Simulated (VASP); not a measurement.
A (001) film of SiC (zinc blende) is held to a substrate: both in-plane axes are strained alike, while the normal axis and the ions relax (no surfaces; a periodic cell). The unstrained cell:

```cif
data_C2Si2
_chemical_formula_sum 'Si2 C2'
_space_group_name_H-M_alt 'P 1'
_space_group_IT_number 1
_cell_length_a 3.08299
_cell_length_b 3.08299
_cell_length_c 4.36000
_cell_angle_alpha 90.000
_cell_angle_beta 90.000
_cell_angle_gamma 90.000
loop_
_space_group_symop_operation_xyz
  'x, y, z'
loop_
_atom_site_label
_atom_site_type_symbol
_atom_site_fract_x
_atom_site_fract_y
_atom_site_fract_z
_atom_site_occupancy
Si1 Si 0.00000 0.00000 0.00000 1
Si2 Si 0.50000 0.50000 0.50000 1
C1 C 0.50000 0.00000 0.25000 1
C2 C 0.00000 0.50000 0.75000 1
```

The numbers are results of PBEsol GGA, VASP's PBE PAW potentials (set 64) (plane waves; VASP), not measurements. The films relaxed at 620 eV, and energies and bands are at 520 eV on a 7×7×5 Γ-centred mesh. The normal strain counts from the row without strain; gaps come from mesh and path in this cell's own zone, into which the crystal's zone is folded, and 0.00 means none. mBJ runs use the same cells.

```json
[
 {"in-plane strain (%)": "-3", "strain along the normal (%)": "+2.06", "E over the lowest row (meV/atom)": "26.6", "gap, PBEsol (eV)": "0.92", "gap, mBJ (eV)": "2.03"},
 {"in-plane strain (%)": "-2", "strain along the normal (%)": "+1.39", "E over the lowest row (meV/atom)": "11.5", "gap, PBEsol (eV)": "1.03", "gap, mBJ (eV)": "2.14"},
 {"in-plane strain (%)": "-1", "strain along the normal (%)": "+0.72", "E over the lowest row (meV/atom)": "2.8", "gap, PBEsol (eV)": "1.14", "gap, mBJ (eV)": "2.24"},
 {"in-plane strain (%)": "+0", "strain along the normal (%)": "+0.00", "E over the lowest row (meV/atom)": "0.0", "gap, PBEsol (eV)": "…", "gap, mBJ (eV)": "…"},
 {"in-plane strain (%)": "+1", "strain along the normal (%)": "-0.70", "E over the lowest row (meV/atom)": "2.7", "gap, PBEsol (eV)": "1.06", "gap, mBJ (eV)": "2.16"},
 {"in-plane strain (%)": "+2", "strain along the normal (%)": "-1.43", "E over the lowest row (meV/atom)": "10.7", "gap, PBEsol (eV)": "0.90", "gap, mBJ (eV)": "1.99"},
 {"in-plane strain (%)": "+3", "strain along the normal (%)": "…", "E over the lowest row (meV/atom)": "…", "gap, PBEsol (eV)": "…", "gap, mBJ (eV)": "…"}
]
```

Question: What belongs in the gaps?

Answer: 
- +0, gap, PBEsol (eV): 1.22
- +0, gap, mBJ (eV): 2.33
- +3, strain along the normal (%): -2.18
- +3, E over the lowest row (meV/atom): 23.5
- +3, gap, PBEsol (eV): 0.75
- +3, gap, mBJ (eV): 1.82

Runs of the series that failed, ran out of time, didn't relax or are held back are left out.

The compound is SiC in the zinc blende structure. A PBEsol relaxation of the unstrained cell at 520 eV met its threshold at the first step and left the cell as it was; in the films only the normal axis and the ions were then relaxed.
